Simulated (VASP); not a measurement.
All values below come from LDA (Ceperley-Alder, Perdew-Zunger), VASP's LDA PAW potentials (set 64) (plane waves; VASP).

VASP input:

File POSCAR:
```
Ca2As
1
   -2.2811550000     2.2811550000     7.9037650000
    2.2811550000    -2.2811550000     7.9037650000
    2.2811550000     2.2811550000    -7.9037650000
Ca As
4 2
Direct
  0.0000000000   0.5000000000   0.5000000000
  0.5000000000   0.0000000000   0.5000000000
  0.3207900000   0.3207900000   0.0000000000
  0.6792100000   0.6792100000   0.0000000000
  0.1342600000   0.1342600000   0.0000000000
  0.8657400000   0.8657400000   0.0000000000
```

KPOINTS:
```
kpoints
0
G
  5 5 5
```

### INCAR
```
SYSTEM  =  Ca2As
PREC  =  Accurate; ENCUT  =  300; LREAL  =  .False.
LASPH  =  .True.
EDIFF  =  1E-6; NELM  =  100; ALGO  =  Normal
LMAXMIX  =  4
ISMEAR  =  0; SIGMA  =  0.136
ISIF  =  2
LWAVE  =  .False.; LCHARG  =  .False.
```

POTCAR, in this order: Ca_sv As (LDA.64 set). Program: vasp_std.

Output

### OSZICAR
```
       N       E                     dE             d eps       ncg     rms          rms(c)
DAV:   1     0.354613072832E+03    0.35461E+03   -0.19087E+04  1128   0.105E+03
DAV:   2     0.392002670313E+01   -0.35069E+03   -0.34290E+03  1164   0.352E+02
DAV:   3    -0.244545414815E+02   -0.28375E+02   -0.27947E+02  1728   0.722E+01
DAV:   4    -0.264103384628E+02   -0.19558E+01   -0.19502E+01  1578   0.173E+01
DAV:   5    -0.265062836944E+02   -0.95945E-01   -0.95930E-01  1624   0.370E+00    0.736E+00
DAV:   6    -0.257790132849E+02    0.72727E+00   -0.18506E+00  1306   0.446E+00    0.416E+00
DAV:   7    -0.256786865355E+02    0.10033E+00   -0.67273E-01  1440   0.325E+00    0.114E+00
DAV:   8    -0.256713700513E+02    0.73165E-02   -0.16153E-01  1266   0.187E+00    0.275E-01
DAV:   9    -0.256689118232E+02    0.24582E-02   -0.24962E-02  1494   0.801E-01    0.130E-01
DAV:  10    -0.256692208596E+02   -0.30904E-03   -0.29361E-03  1478   0.194E-01    0.765E-02
DAV:  11    -0.256692766470E+02   -0.55787E-04   -0.22488E-04  1714   0.733E-02    0.232E-02
DAV:  12    -0.256692650827E+02    0.11564E-04   -0.61450E-05  1420   0.519E-02    0.111E-02
DAV:  13    -0.256692647315E+02    0.35116E-06   -0.78712E-06  1432   0.132E-02
   1 F= -.25669265E+02 E0= -.25658714E+02  d E =-.211013E-01
```

File OUTCAR:
```
------------------------ aborting loop because EDIFF is reached ----------------------------------------
  FORCE on cell =-STRESS in cart. coord.  units (eV):
  Direction    XX          YY          ZZ          XY          YZ          ZX
  --------------------------------------------------------------------------------------
  Total       -3.3758013     -3.3758013     -3.4736505      0.0000000      0.0000000     -0.0000000
  in kB      -32.8763697    -32.8763697    -33.8293074      0.0000000      0.0000000     -0.0000000
  external PRESSURE =     -33.1940156 kB  Pullay stress =       0.0000000 kB
  volume of cell :      164.51
      direct lattice vectors                 reciprocal lattice vectors
    -2.281155000  2.281155000  7.903765000     0.000000000  0.219187210  0.063260990
     2.281155000 -2.281155000  7.903765000     0.219187210  0.000000000  0.063260990
     2.281155000  2.281155000 -7.903765000     0.219187210  0.219187210  0.000000000
 POSITION                                       TOTAL-FORCE (eV/Angst)
 -----------------------------------------------------------------------------------
      2.28116      0.00000      0.00000        -0.000000     -0.000000     -0.000000
      0.00000      2.28116      0.00000        -0.000000     -0.000000     -0.000000
      0.00000      0.00000      5.07090         0.000000      0.000000     -0.036157
      0.00000      0.00000     10.73663         0.000000      0.000000      0.036157
      0.00000      0.00000      2.12232        -0.000000     -0.000000     -0.072895
      0.00000      0.00000     13.68521         0.000000      0.000000      0.072895
 -----------------------------------------------------------------------------------
    total drift:                                0.000000     -0.000000      0.000000
  FREE ENERGIE OF THE ION-ELECTRON SYSTEM (eV)
  ---------------------------------------------------
  free  energy   TOTEN  =       -25.6692647315 eV

  energy  without entropy=      -25.6481634153  energy(sigma->0) =      -25.65871407
```
(Selected blocks of OUTCAR.)

File OUTCAR:
```
 val. band max:        3.5844916355   @ k =   0.2000   0.2000   0.2000

 cond. band min:       3.6764828857   @ k =   0.4000   0.4000   0.0000


 Fermi energy:         3.6577426693

 k-point     1 :       0.0000    0.0000    0.0000
  band No.  band energies     occupation
      1     -37.5539      2.00000
      2     -37.5437      2.00000
      3     -37.1400      2.00000
      4     -37.0321      2.00000
      5     -18.8821      2.00000
      6     -18.8821      2.00000
      7     -18.8654      2.00000
      8     -18.8555      2.00000
      9     -18.8474      2.00000
     10     -18.8474      2.00000
     11     -18.6575      2.00000
     12     -18.6575      2.00000
     13     -18.4658      2.00000
     14     -18.3587      2.00000
     15     -18.2395      2.00000
     16     -18.2395      2.00000
     17      -6.9863      2.00000
     18      -6.4720      2.00000
     19      -0.3128      2.00000
     20       1.8424      2.00000
     21       1.8424      2.00000
     22       1.9445      2.00000
     23       2.0595      2.00000
     24       2.3288      2.00000
     25       2.3288      2.00000
     26       4.1374      0.00000
     27       4.6252      0.00000
     28       4.6443      0.00000
     29       4.7647      0.00000
     30       5.0048      0.00000

 k-point     2 :       0.2000   -0.0000    0.0000
  band No.  band energies     occupation
      1     -37.5527      2.00000
      2     -37.5445      2.00000
      3     -37.1296      2.00000
      4     -37.0423      2.00000
      5     -18.8991      2.00000
      6     -18.8817      2.00000
      7     -18.8778      2.00000
      8     -18.8484      2.00000
      9     -18.8432      2.00000
     10     -18.8353      2.00000
     11     -18.6265      2.00000
     12     -18.6210      2.00000
     13     -18.4568      2.00000
     14     -18.3690      2.00000
     15     -18.2866      2.00000
     16     -18.2803      2.00000
     17      -6.8552      2.00000
     18      -6.4518      2.00000
...
```

At this cut-off the stress carries a Pulay error, which pulls relaxed volumes low.

The structure comes from a computed database's Ca2As entry (I4/mmm); how it stands against other phases isn't given here. The cell was not relaxed at this level. The k-mesh is coarse (spacing up to 0.39 per Å, 2π included), so the numbers may not be converged in it. The valence and conduction band edges in the log are only those of this mesh. They lie closer together than the smearing width, and bands on both sides of the Fermi energy are partly filled, so they don't show a real gap: the run counts as a metal.
